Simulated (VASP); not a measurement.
Given:

```
CELL_PARAMETERS angstrom
      1.77831    -3.08012     0.00000
      1.77831     3.08012     0.00000
      0.00000     0.00000     5.50456
ATOMIC_POSITIONS crystal
  Dy 0.33333 0.66667 0.25000
  Dy 0.66667 0.33333 0.75000
```

Computed with vdW-DF-cx, VASP's PBE PAW potentials (set 64) (plane waves; VASP). Run with 520 eV cut-off, 13×13×8 Γ-centred mesh, tetrahedra with Blöchl corrections, potentials Dy_3.

The 4f electrons are frozen in the core of the lanthanide potential, so 4f levels and their magnetism are missing.

Problem. Tabulate the total density of states (states/eV per cell) against energy (eV; zero at the valence-band maximum or, without a gap, the Fermi level), up to 0.70 eV. The run held only 13 bands, too few for the empty states higher up.

Solution. 
```csv
E (eV),DOS (states/eV)
-9.93,0.00
-9.55,0.00
-9.26,0.00
-8.88,0.00
-8.59,0.00
-8.21,0.00
-7.82,0.00
-7.53,0.00
-7.15,0.00
-6.86,0.00
-6.48,0.00
-6.19,0.00
-5.81,0.00
-5.43,0.00
-5.14,0.02
-4.76,0.14
-4.47,0.19
-4.09,0.27
-3.70,0.34
-3.42,0.41
-3.03,0.54
-2.75,0.67
-2.36,1.06
-1.98,1.79
-1.69,1.66
-1.31,2.15
-1.02,2.17
-0.64,1.69
-0.25,2.84
0.03,3.85
0.42,1.22
0.70,1.41
```
Within 2 eV below the Fermi level the largest weight inside VASP's projection spheres is Dy d, then Dy p.

The compound is Dy in the hcp structure. It was relaxed first.
